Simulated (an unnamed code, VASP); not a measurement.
## Two plane-wave programs on TePdSe

The input INCAR:

```
ALGO = Fast
DIPOL = 0.5 0.5 0.392
EDIFF = 1E-6
ENCUT = 520
GGA = PE
IDIPOL = 3
ISIF = 2
ISMEAR = 0
IVDW = 12
LASPH = True
LCHARG = False
LDIPOL = True
LREAL = False
LWAVE = False
NBANDS = 31
NELM = 80
PREC = Accurate
SIGMA = 0.1
```

File KPOINTS:

```
k-points
0
Gamma
  9 9 1
```

File POSCAR:

```
TePdSe
1.0
    3.6840129341      0.0000000000      0.0000000000
   -1.8420064670      3.1904487888      0.0000000000
    0.0000000000      0.0000000000     23.6296283445
Pd Se Te
2 2 2
Direct
    0.0000000000      0.0000000000      0.2601886533
    0.8333333333      1.6666666667      0.5303924025
    0.3333333333      0.6666666667      0.3201410560
    0.5000000000      1.0000000000      0.5903448053
    0.3333333333      0.6666666667      0.1904388818
    0.5000000000      1.0000000000      0.4606426311
```

Input for the unnamed code:

```yaml
crystal:
  lattice:
    - [3.6840129341, 0.0, 0.0]
    - [-1.842006467, 3.1904487888, 0.0]
    - [0.0, 0.0, 23.6296283445]
  atoms:
    - { symbol: Pd, position: [0.0, 0.0, 0.2601886533] }
    - { symbol: Se, position: [0.3333333333, 0.6666666667, 0.320141056] }
    - { symbol: Te, position: [0.3333333333, 0.6666666667, 0.1904388818] }
    - { symbol: Pd, position: [0.8333333333, 1.6666666667, 0.5303924025] }
    - { symbol: Se, position: [0.5, 1.0, 0.5903448053] }
    - { symbol: Te, position: [0.5, 1.0, 0.4606426311] }
basis:
  ecutwfc: 420
kpoints:
  mp_grid: { grid: [9, 9, 1] }
hamiltonian:
  xc: pbe
  dispersion: d3bj
scf:
  occupations: { method: gaussian, width: 0.1 }
output:
  forces: true
  eigenvalues: true
efield:
  axis: 3
  dipole_correction: true
  ramp_width: 0.04
```

Alike in both runs: task single point; functional PBE; dispersion D3(BJ); k mesh 9 × 9 × 1; occupations gaussian, width 0.1 eV; no spin polarisation.

```csv
,VASP,unnamed code
version,VASP 6.6.1,unnamed code
potentials or method,"VASP PAW PBE potentials, release 64 (Pd, Se, Te)","scalar-relativistic, plane waves, PAW"
plane-wave cutoff (eV),520,420
valence electrons in the cell,44,100
```

|  | VASP | unnamed code | unnamed code less VASP |
| --- | --- | --- | --- |
| gap on the k mesh at the Fermi level (eV) | none | none | - |
| rms of the force components (eV/Å) | 0.129 | 0.130 | +0.0015 |
| work function, face that differs most (eV) | 4.89 | 5.01 | +0.121 |

A gap of «none» marks a metal or a gap that the smearing closes. With one functional, cell and mesh, what is left measures potentials, basis and numerics. The two sets of potentials don't hold the same shells in valence.

The runs have no spin-orbit coupling, so splittings on Te are missing.

Run times:

- unnamed code: 30 s of wall time on 1 thread of an Intel Xeon Platinum 8259CL (Skylake/Cascade Lake), started by `dft run input.yaml --threads 1 --pin off --max-ram 3072MiB --backend cpu --events-out ev --progress --plain --runs-dir out`.

Each time is that of a single run on a host shared with other jobs, which can slow it. A time includes anything else that the run computed. The unnamed code was a development build.
